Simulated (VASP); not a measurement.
Output of a VASP run:

OUTCAR:
```
 ion  position               nearest neighbor table
   1  0.000  0.000  0.000-   2 2.19   2 2.19   2 2.19   2 2.19   2 2.19   2 2.19
   2  0.500  0.500  0.500-   1 2.19   1 2.19   1 2.19   1 2.19   1 2.19   1 2.19
  LATTYP: Found a face centered cubic cell.
 ALAT       =     4.3875208286
 Subroutine PRICEL returns:
 Original cell was already a primitive cell.
 Subroutine GETGRP returns: Found 48 space group operations
The static configuration has the point symmetry O_h .
The dynamic configuration has the point symmetry O_h .
 Subroutine INISYM returns: Found 48 space group operations
 Subroutine IBZKPT returns following result:
 Found    145 irreducible k-points:

 Following reciprocal coordinates:
            Coordinates               Weight
  0.000000  0.000000  0.000000      1.000000
  0.062500  0.000000  0.000000      8.000000
  0.125000  0.000000  0.000000      8.000000
  0.187500  0.000000  0.000000      8.000000
  0.250000  0.000000  0.000000      8.000000
  0.312500  0.000000  0.000000      8.000000
  0.375000  0.000000  0.000000      8.000000
  0.437500  0.000000  0.000000      8.000000
  0.500000  0.000000  0.000000      4.000000
  0.062500  0.062500  0.000000      6.000000
  0.125000  0.062500  0.000000     24.000000
  0.187500  0.062500  0.000000     24.000000
  0.250000  0.062500  0.000000     24.000000
  0.312500  0.062500  0.000000     24.000000
  0.375000  0.062500  0.000000     24.000000
  0.437500  0.062500  0.000000     24.000000
  0.500000  0.062500  0.000000     24.000000
 -0.437500  0.062500  0.000000     24.000000
 -0.375000  0.062500  0.000000     24.000000
 -0.312500  0.062500  0.000000     24.000000
 -0.250000  0.062500  0.000000     24.000000
 -0.187500  0.062500  0.000000     24.000000
 -0.125000  0.062500  0.000000     24.000000
 -0.062500  0.062500  0.000000     12.000000
  0.125000  0.125000  0.000000      6.000000
  0.187500  0.125000  0.000000     24.000000
  0.250000  0.125000  0.000000     24.000000
  0.312500  0.125000  0.000000     24.000000
  0.375000  0.125000  0.000000     24.000000
  0.437500  0.125000  0.000000     24.000000
  0.500000  0.125000  0.000000     24.000000
 -0.437500  0.125000  0.000000     24.000000
 -0.375000  0.125000  0.000000     24.000000
 -0.312500  0.125000  0.000000     24.000000
 -0.250000  0.125000  0.000000     24.000000
 -0.187500  0.125000  0.000000     24.000000
 -0.125000  0.125000  0.000000     12.000000
  0.187500  0.187500  0.000000      6.000000
  0.250000  0.187500  0.000000     24.000000
  0.312500  0.187500  0.000000     24.000000
   k-points           NKPTS =    145   k-points in BZ     NKDIM =    145   number of bands    NBANDS=     13
   number of dos      NEDOS =    601   number of ions     NIONS =      2
   total plane-waves  NPLWV =  13824
   dimension x,y,z NGX =    24 NGY =   24 NGZ =   24
   dimension x,y,z NGXF=    48 NGYF=   48 NGZF=   48
   ions per type =               1   1
   PREC   = accura    normal or accurate (medium, high low for compatibility)
   ISTART =      0    job   : 0-new  1-cont  2-samecut
   ICHARG =      2    charge: 1-file 2-atom 10-const
   ISPIN  =      1    spin polarized calculation?
   LNONCOLLINEAR =      F non collinear calculations
   LSORBIT =      F    spin-orbit coupling
   INIWAV =      1    electr: 0-lowe 1-rand  2-diag
   ENCUT  =  520.0 eV  38.22 Ry    6.18 a.u.   5.77  5.77  5.77*2*pi/ulx,y,z
   NELM   =    100;   NELMIN=  2; NELMDL= -5     # of ELM steps
   EDIFF  = 0.1E-06   stopping-criterion for ELM
   LREAL  =      F    real-space projection
   NLSPLINE    = F    spline interpolate recip. space projectors
   LMAXMIX     =    4 max onsite mixed and CHGCAR
   VOSKOWN=      0    Vosko Wilk Nusair interpolation
   EDIFFG = 0.1E-05   stopping-criterion for IOM
   NSW    =      0    number of steps for IOM
   NBLOCK =      1;   KBLOCK =      1    inner block; outer block
   IBRION =     -1    ionic relax: 0-MD 1-quasi-New 2-CG
...
```

OSZICAR:
```
       N       E                     dE             d eps       ncg     rms          rms(c)
DAV:   1     0.171973427543E+03    0.17197E+03   -0.10477E+04  3778   0.146E+03
DAV:   2    -0.134167910326E+02   -0.18539E+03   -0.17963E+03  4384   0.503E+02
DAV:   3    -0.233691081696E+02   -0.99523E+01   -0.96516E+01  5281   0.997E+01
DAV:   4    -0.239596879568E+02   -0.59058E+00   -0.58796E+00  5618   0.243E+01
DAV:   5    -0.239820574697E+02   -0.22370E-01   -0.22312E-01  5550   0.354E+00    0.129E+01
DAV:   6    -0.206796381427E+02    0.33024E+01   -0.15740E+01  6065   0.386E+01    0.461E+00
DAV:   7    -0.205408146223E+02    0.13882E+00   -0.82573E-01  5471   0.102E+01    0.278E+00
DAV:   8    -0.205298045144E+02    0.11010E-01   -0.17682E-01  5196   0.458E+00    0.846E-01
DAV:   9    -0.205260006082E+02    0.38039E-02   -0.35320E-02  5241   0.191E+00    0.458E-01
DAV:  10    -0.205261676016E+02   -0.16699E-03   -0.22090E-03  5351   0.610E-01    0.169E-01
DAV:  11    -0.205260696435E+02    0.97958E-04   -0.73267E-04  4820   0.271E-01    0.373E-02
DAV:  12    -0.205260671732E+02    0.24703E-05   -0.40564E-05  5216   0.782E-02    0.791E-03
DAV:  13    -0.205260676131E+02   -0.43985E-06   -0.24270E-06  6270   0.206E-02    0.798E-03
DAV:  14    -0.205260682262E+02   -0.61315E-06   -0.31155E-07  4247   0.816E-03    0.178E-03
DAV:  15    -0.205260680942E+02    0.13202E-06   -0.29423E-08  2385   0.294E-03    0.427E-04
DAV:  16    -0.205260680451E+02    0.49131E-07   -0.52031E-09  2190   0.100E-03
   1 F= -.21270178E+02 E0= -.21270178E+02  d E =0.000000E+00
```

### OUTCAR
```
------------------------ aborting loop because EDIFF is reached ----------------------------------------
  Edisp (eV):   -0.74411
  FORCE on cell =-STRESS in cart. coord.  units (eV):
  Direction    XX          YY          ZZ          XY          YZ          ZX
  --------------------------------------------------------------------------------------
  Total       0.01175     0.01175     0.01175     0.00000    -0.00000    -0.00000
  in kB       0.89191     0.89191     0.89191     0.00000    -0.00000    -0.00000
  external pressure =        0.89 kB  Pullay stress =        0.00 kB
  volume of cell :       21.12
      direct lattice vectors                 reciprocal lattice vectors
     0.000000000  2.193760414  2.193760414    -0.227919146  0.227919146  0.227919146
     2.193760414  0.000000000  2.193760414     0.227919146 -0.227919146  0.227919146
     2.193760414  2.193760414  0.000000000     0.227919146  0.227919146 -0.227919146
  FREE ENERGIE OF THE ION-ELECTRON SYSTEM (eV)
  ---------------------------------------------------
  free  energy   TOTEN  =       -21.2701779655 eV

  energy  without entropy=      -21.2701779655  energy(sigma->0) =      -21.27017797

 total charge

# of ion       s       p       d       tot
------------------------------------------
    1        2.151   6.058   2.446  10.655
    2        1.241   2.519   0.000   3.759
--------------------------------------------------
tot          3.392   8.577   2.446  14.415
```
(Selected blocks of OUTCAR.)

### POSCAR
```
NbN
1
    0.0000000000     2.1937604143     2.1937604143
    2.1937604143    -0.0000000000     2.1937604143
    2.1937604143     2.1937604143    -0.0000000000
Nb N
1 1
Direct
  0.0000000000   0.0000000000   0.0000000000
  0.5000000000   0.5000000000   0.5000000000
```

Q: Write an INCAR and KPOINTS that could have produced this output.

A: This is not unique; one that fits is the input of the run itself, PBE GGA with D4 dispersion, plane waves, VASP's PBE PAW potentials (set 64).

### KPOINTS
```
Automatic mesh
0
Gamma
16 16 16
0 0 0
```

**INCAR**
```
SYSTEM = NbN
PREC = Accurate; ENCUT = 520; LREAL = .False.
LASPH = .True.
EDIFF = 1E-7; NELM = 100; ALGO = Normal
LMAXMIX = 4
ISMEAR = -5
GGA = PE; IVDW = 13
ISIF = 2
LWAVE = .False.; LCHARG = .True.; LORBIT = 11
NEDOS = 601
```

POTCAR, in this order: Nb_sv N (PBE.64 set). Program: vasp_std.

For a metal the tetrahedron method with Blöchl corrections gives inexact stress and forces.

The compound is NbN in the rock salt structure, the cubic δ form, which competes with hexagonal ones. It was relaxed first. VASP warned that the highest band is occupied, so more bands are needed.
